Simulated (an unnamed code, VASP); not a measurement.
## TiCl3 in two plane-wave programs

Wanted: the spread between two codes on one cell, functional and k mesh. Of the first pair: The structure shown is the start of the unnamed-code relaxation below; VASP solves that cell, so the two are compared at the walk's first step.

Calculated with the unnamed code; plane waves, with VASP 6.6.1 beside it; PBE.

**1. Set-up**

The cell holds 8 atoms: 2 Ti and 6 Cl. Its edges and angles: a = 6.138 Å, b = 6.138 Å, c = 29.299 Å, α = 90.0°, β = 90.0°, γ = 120.0°. Vacuum lies along c. The height across the vacuum is the one that the program set for its solve, not the one typed.

**2. The unnamed code: relaxation, PBE**

The unnamed code runs on its default PAW (the set named soft_2) files.

The two programs are compared at the cell with which this relaxation starts, whose forces are those of its first step.

input.yaml reads:

```yaml
crystal:
  lattice:
    - [6.1375, 0.0, 0.0]
    - [-3.06875, 5.3152309157, 0.0]
    - [0.0, 0.0, 18.7496]
  atoms:
    - { symbol: Ti, position: [0.3333333333, 0.6666666667, 0.5] }
    - { symbol: Ti, position: [0.6666666667, 0.3333333333, 0.5] }
    - { symbol: Cl, position: [0.36, 0.0, 0.5733242309] }
    - { symbol: Cl, position: [0.0, 0.36, 0.5733242309] }
    - { symbol: Cl, position: [0.64, 0.64, 0.5733242309] }
    - { symbol: Cl, position: [0.64, 0.0, 0.4266757691] }
    - { symbol: Cl, position: [0.0, 0.64, 0.4266757691] }
    - { symbol: Cl, position: [0.36, 0.36, 0.4266757691] }
  periodic: [true, true, false]
kpoints:
  mp_grid: { grid: [6, 6, 1] }
hamiltonian:
  xc: pbe
scf:
  occupations: { method: fermi_dirac, width: 0.02 }
relax:
  f_tol: 0.01
  max_steps: 80
  cell: {}
```

Run with:

```sh
$ dft run input.yaml --threads 4 --pin off --max-ram 14745MiB --backend cpu --events-out ev --progress --plain --runs-dir out
```

Numbers of over 12 decimals in the logs are rounded to 6 here.

Log:

```text
Warning: crystal.periodic: the lattice vector that does not repeat stood 0.000° off the slab's normal, 18.750 Å along it as the deck builds it. The run solves the slab on a vector along the normal, 29.299 Å long, with every atom where it was (on the deck's vector they left 16.00 Å outside them, and the widest stretch free of ions among them is 1.37 Å). A fractional position that the run reports is one of the run's ce [...]
crystal.periodic: the lattice vector that does not repeat stood 0.000° off the slab's normal, 18.750 Å along it as the deck builds it. The run solves the slab on a vector along the normal, 29.299 Å long, with every atom where it was (on the deck's vector they left 16.00 Å outside them, and the widest stretch free of ions among them is 1.37 Å). A fractional position that the run reports is one of the run's cell, which [...]
Engine: dft, aarch64-unknown-linux-gnu
Pseudopotentials: kind: paw
Pseudopotential: Ti, paw, valence charge 12, recommended cutoff 420 eV (normal), Ti.paw
Pseudopotential: Cl, paw, valence charge 7, recommended cutoff 420 eV (normal), Cl.paw
Functional definition: PBE
  parameter kappa = 0.804
  parameter beta = 0.066725
  exchange = pbe_x(kappa = kappa, mu = beta*pi^2/3)
  correlation = pbe_c(beta = beta)
Crystal: 8 atoms, lattice volume = 955.805 Å³
Basis set: ecut = 420 eV, 18655 PW (Γ), exchange–correlation on 90×90×400 points (8 copies of the dense FFT grid, shifted against one another)
Bands: 41, of which v1, the nominal top of the filled ones, is band 33 counted from 1 (32 counted from 0)
Symmetry: 12 space group operations
Space group: P-31m (ITA 162), of the structure as read, at distance tolerance 9.9e-5 Å
k-points: 7 of 36
Non-local potential: Ti, projectors of the file, l = 0: 3, l = 1: 2, l = 2: 3, l = 3: 1
Non-local potential: Cl, projectors of the file, l = 0: 2, l = 1: 2, l = 2: 2
PAW form: soft (Blöchl's): semilocal exchange-correlation on the pseudo side does not see the compensation charge
PAW one-centre angular grid: Ti, 590 points (default); XC on 64 Gauss nodes
PAW one-centre angular grid: Cl, 110 points (default); XC on 64 Gauss nodes
Initial density: superposition of atomic densities (neutral atoms: chi_scale 0, normalization atom), corrected by the library's trained network
Initial wavefunctions: pseudopotential atomic-orbital guess
[...]
SCF iter   4: F=—  HF=-11488.839439 eV  |F-HF|=—  |Δ(HF+E_count)|=   6.57e-5  Δρ=3.36e-5  dr2=1.33e-5  ethr=1.62e-7  ⟨swp⟩=2.6  Hψ=437  notcnv=0
SCF iter   5: F=—  HF=-11488.839442 eV  |F-HF|=—  |Δ(HF+E_count)|=   2.79e-6  Δρ=1.88e-5  dr2=5.06e-6  ethr=2.01e-8  ⟨swp⟩=2.6  Hψ=459  notcnv=0
SCF iter   6: F=—  HF=-11488.839442 eV  |F-HF|=—  |Δ(HF+E_count)|=   6.43e-7  Δρ=8.62e-6  dr2=1.15e-6  ethr=7.67e-9  ⟨swp⟩=2.7  Hψ=502  notcnv=0
SCF iter   7: F=-11488.839444 eV  HF=-11488.839444 eV  |F-HF|=1.95e-7  |Δ(HF+E_count)|=   1.21e-6  Δρ=2.42e-6  dr2=6.84e-8  ethr=4.66e-10  ⟨swp⟩=5.9  Hψ=1134  notcnv=0
SCF 3 converged in 7 iterations: F = -11488.839444 eV  dr2 = 6.84e-8
relax step   3: F+E_penalty+E_count = -11488.83944374 eV  Δ(F+E_penalty+E_count) = -4.277e-3 eV  max|allowed force component| = 4.031e-2 eV/Å  Δτ_max = 0.0323 Å  P = -0.259 N/m  Ω = 929.018 Å³  energy of the carried Pulay correction = +1.992e-4 eV  fix = [c, alpha, beta]  reactions: c -0.000 N/m  (7 SCF iters, dr2 threshold 3.08e-7 eV, accepted)
[...]
relax step   4: F+E_penalty+E_count = -11488.84136398 eV  Δ(F+E_penalty+E_count) = -1.920e-3 eV  max|allowed force component| = 9.983e-3 eV/Å  Δτ_max = 0.0067 Å  P = -0.107 N/m  Ω = 925.652 Å³  energy of the carried Pulay correction = +2.246e-4 eV  fix = [c, alpha, beta]  reactions: c -0.000 N/m  (7 SCF iters, dr2 threshold 1.03e-7 eV, accepted)
[...]
relax step   5: F+E_penalty+E_count = -11488.84171934 eV  Δ(F+E_penalty+E_count) = -3.554e-4 eV  max|allowed force component| = 1.490e-3 eV/Å  Δτ_max = 0.0011 Å  P = -0.015 N/m  Ω = 922.915 Å³  energy of the carried Pulay correction = +2.454e-4 eV  fix = [c, alpha, beta]  reactions: c -0.000 N/m  (6 SCF iters, dr2 threshold 1.76e-8 eV, accepted)
[...]
relax step   6: F+E_penalty+E_count = -11488.84147702 eV  Δ(F+E_penalty+E_count) = +2.423e-4 eV  max|allowed force component| = 1.532e-3 eV/Å  Δτ_max = 0.0000 Å  P = -0.014 N/m  Ω = 922.915 Å³  fix = [c, alpha, beta]  reactions: c -0.000 N/m  stress off target by 1.40e-2 N/m on what of the cell is left free  SCF on the basis re-selected at this cell (its energy is not comparable with the rows above)  (5 SCF iters)
basis re-selected at this cell: Δ(F+E_penalty+E_count) = +2.423e-4 eV, ΔP = +0.001 N/m vs the last step (what re-selecting the basis moved, of the pressure what is left beyond the Pulay correction that the steps carried, after the strain that the cell walked since its last selection, with what the two solves' SCF thresholds leave and, on support functions, any second-order correction that the steps lacked; it is no m [...]
SCF converged after 5 iterations
Free energy (F): -11488.841477 eV
Harris-Foulkes:  -11488.841477 eV  (|F-HF|=1.23e-9)
Internal energy: -11488.822208 eV  (E = F + TS)
E sigma→0 (E₀):  -11488.831842 eV
Entropy (-TS):   -0.019269 eV (-2.409 meV/atom)
Fermi energy:    -4.997811 eV
--- Per-component energies (eV) ---
  E_band       = -1335.003709
  E_kinetic    = 1506.562002
  E_local      = -77785.450483  (includes V_loc(G=0)·N_el)
  E_nonlocal   = 186.003372
  E_hartree    = 38025.707227
  E_xc         = -836.212538
  E_vxc        = -974.057051  (∫ρ·V_xc dr)
  E_paw        = -6048.937035  (= ΣΔE_a)
  E_vpaw       = -319.476144  (= ΣTr[D̂ρ^β])
  E_aug_tail   = 0.000790  (compensation charges beyond the density's cutoff)
  E_ewald      = 33463.504457
  E_smearing   = -0.019269  (= −TS)
  E_closure    = 0.000000  (closes the sum)
  Σ components = -11488.841477   (vs F -11488.841477, Δ=0.00e0)
--- Forces (eV/Å), atoms counted from 1 ---
  atom   1  Ti     0.00000000     0.00000000    -0.00000000
  atom   2  Ti     0.00000000    -0.00000000     0.00000000
  atom   3  Cl    -0.00153197    -0.00000000     0.00115280
  atom   4  Cl     0.00076598    -0.00132672     0.00115280
  atom   5  Cl     0.00076598     0.00132672     0.00115280
  atom   6  Cl     0.00153197    -0.00000000    -0.00115280
  atom   7  Cl    -0.00076598     0.00132672    -0.00115280
  atom   8  Cl    -0.00076598    -0.00132672    -0.00115280
  max |Σ_I F_I| component: 1.08e-18 eV/Å
--- 2D stress c σ (N/m, compression-positive) ---
       -0.013981       0.000000       0.000000
        0.000000      -0.013981       0.000000
        0.000000       0.000000      -0.000000
  P = ½ c Tr σ = -0.0140 N/m
--- Relaxed structure (5 steps of the walk, 5 accepted, 1 SCFs on fresh bases) ---
  F+E_penalty+E_count = -11488.84147702 eV   max|allowed force component| = 1.532e-3 eV/Å   (the final SCF, on the basis selected at the relaxed cell)
  cell:  # Å, volume = 922.9149 Å³
    - [6.030977, 0.0, 0]
    - [-3.015488, 5.222979, 0]
    - [0, 0, 29.299200]
  atoms:
    - { symbol: Ti, position: [0.333333, 0.666667, 0.319968] }
    - { symbol: Ti, position: [0.666667, 0.333333, 0.319968] }
    - { symbol: Cl, position: [0.349107, -3.875624898313442e-19, 0.368263] }
    - { symbol: Cl, position: [0, 0.349107, 0.368263] }
    - { symbol: Cl, position: [0.650893, 0.650893, 0.368263] }
    - { symbol: Cl, position: [0.650893, -3.875624898313443e-19, 0.271672] }
    - { symbol: Cl, position: [-5.551115123125783e-17, 0.650893, 0.271672] }
    - { symbol: Cl, position: [0.349107, 0.349107, 0.271672] }
```

Wall time 24 s (4 threads of Arm Neoverse V2, shared host); peak memory 1.5 GiB.

Reading the cycles: dr2 is the Hartree energy of the density residual (eV), the measure of convergence; HF is the Harris–Foulkes estimate of the energy, which meets the free energy F at convergence.

**3. VASP: single point, PBE, start cell, pair 1**

The same cell, functional, mesh and smearing now go to VASP, with its own data sets.

Lines of VASP's logs that name or quote its potential files are left out.

INCAR reads:

```
SYSTEM = TiCl3
PREC = Accurate
ENCUT = 400
EDIFF = 1E-06
NELM = 120
ISMEAR = -1
SIGMA = 0.02
LREAL = .FALSE.
ALGO = Normal
GGA = PE
NBANDS = 41
LASPH = .TRUE.
LORBIT = 11
LWAVE = .FALSE.
LCHARG = .FALSE.
ISIF = 2
LDIPOL = .TRUE.
IDIPOL = 3
DIPOL = 0.5 0.5 0.32
LVHAR = .TRUE.
GGA_COMPAT = .FALSE.
NELMDL = -8
KPAR = 2
```

POSCAR reads:

```
TiCl3
1.0
    6.1375000000      0.0000000000      0.0000000000
   -3.0687500000      5.3152310000      0.0000000000
    0.0000000000      0.0000000000     29.2992000000
Ti Cl
2 6
Direct
    0.3333333020      0.6666666040      0.3199677807
    0.6666666980      0.3333333960      0.3199677807
    0.3600000000      0.0000000000      0.3668905636
    0.9999999849      0.3599999699      0.3668905636
    0.6400000151      0.6400000301      0.3668905636
    0.6400000000      0.0000000000      0.2730449978
    0.0000000151      0.6400000301      0.2730449978
    0.3599999849      0.3599999699      0.2730449978
```

KPOINTS reads:

```
Automatic mesh
0
Gamma
6 6 1
0 0 0
```

PAW data sets: Ti_sv and Cl (PBE family, release 64).

Run with:

```sh
$ mpirun -np 2 vasp_std
```

Log:

```text
[banner, memory and clock lines left out]
running    2 mpi-ranks, on    1 nodes
 distrk:  each k-point on    1 cores,    2 groups
 distr:  one band on    1 cores,    1 groups

 POSCAR found type information on POSCAR TiCl
 POSCAR found :  2 types and       8 ions
 LDA part: xc-table for (Slater+PW92), standard interpolation
 POSCAR, INCAR and KPOINTS ok, starting setup
 FFT: planning ... GRIDC
 FFT: planning ... GRID_SOFT
 FFT: planning ... GRID
 WAVECAR not read
 entering main loop
       N       E                     dE             d eps       ncg     rms          rms(c)
DAV:   1     0.609472445919E+03    0.60947E+03   -0.23274E+04   702   0.973E+02
DAV:   2     0.822709096529E+02   -0.52720E+03   -0.51555E+03   861   0.267E+02
DAV:   3    -0.366070642839E+02   -0.11888E+03   -0.11832E+03   801   0.122E+02
DAV:   4    -0.438993725359E+02   -0.72923E+01   -0.72731E+01   819   0.355E+01
DAV:   5    -0.443910251200E+02   -0.49165E+00   -0.49138E+00   860   0.619E+00
DAV:   6    -0.443976644881E+02   -0.66394E-02   -0.66372E-02   844   0.979E-01
DAV:   7    -0.443978487415E+02   -0.18425E-03   -0.18425E-03   860   0.160E-01
DAV:   8    -0.443978537349E+02   -0.49934E-05   -0.49931E-05   844   0.249E-02    0.166E+01
DAV:   9    -0.392261892380E+02    0.51717E+01   -0.24857E+01   870   0.361E+01    0.829E+00
DAV:  10    -0.391277523940E+02    0.98437E-01   -0.29718E+00   749   0.129E+01    0.494E+00
DAV:  11    -0.391144775143E+02    0.13275E-01   -0.77735E-01   783   0.608E+00    0.157E+00
DAV:  12    -0.390748981471E+02    0.39579E-01   -0.16821E-01   718   0.352E+00    0.642E-01
DAV:  13    -0.390764624964E+02   -0.15643E-02   -0.12341E-02   899   0.806E-01    0.570E-01
DAV:  14    -0.390734078027E+02    0.30547E-02   -0.82754E-03   808   0.629E-01    0.842E-02
[...]
DAV:  22    -0.390743684454E+02   -0.11989E-04   -0.84735E-07   497   0.405E-03    0.239E-03
DAV:  23    -0.390743941872E+02   -0.25742E-04   -0.57455E-07   481   0.335E-03    0.137E-03
DAV:  24    -0.390744045405E+02   -0.10353E-04   -0.28887E-07   473   0.168E-03    0.762E-04
DAV:  25    -0.390744128942E+02   -0.83537E-05   -0.27637E-07   481   0.152E-03    0.641E-04
DAV:  26    -0.390744172224E+02   -0.43282E-05   -0.18043E-07   473   0.111E-03    0.674E-04
DAV:  27    -0.390744186979E+02   -0.14755E-05   -0.51446E-08   473   0.106E-03    0.339E-04
DAV:  28    -0.390744197581E+02   -0.10602E-05   -0.41987E-08   473   0.865E-04    0.169E-04
DAV:  29    -0.390744199189E+02   -0.16078E-06   -0.11112E-08   473   0.420E-04
   1 F= -.39074420E+02 E0= -.39061492E+02  d E =-.258566E-01
```

[end of part 1 of 2]

[Lines on the potential files, build, host, timing and source positions are cut from VASP's logs without a mark.]

[Logs are printed without paths, hosts, clocks, repeated set-up lines and the standing remarks that a program may print on its own settings, such as how far it seeks lower states.]

[Hosts, paths, dates, database ids (printed as entryN), source tags and the programs' standing remarks are cut or masked in the printed files.]

[VASP runs that did not converge can be left out without a line of their own.]
